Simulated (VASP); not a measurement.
Input:

```
CELL_PARAMETERS angstrom
      3.61696     0.00000     0.00000
      0.00000     3.61696     0.00000
      0.00000     0.00000     3.76766
ATOMIC_POSITIONS crystal
  Tl 0.00000 0.00000 0.00000
  Cl 0.50000 0.50000 0.50000
```

The numbers are results of PBEsol GGA, VASP's PBE PAW potentials (set 64) (plane waves; VASP), not measurements. Numerical set-up: 480 eV cut-off, 6×6×6 Γ-centred mesh, Gaussian smearing of 0.050 eV, potentials Tl_d Cl.

Problem. Estimate the energy per atom (σ→0), pressure.

Solution. 
| Property | Value |
|---|---|
| energy per atom (σ→0) | -3.213 eV/atom |
| pressure | 3.02 GPa |

The compound is TlCl in the CsCl type structure. This cell was strained or had an atom moved on purpose.
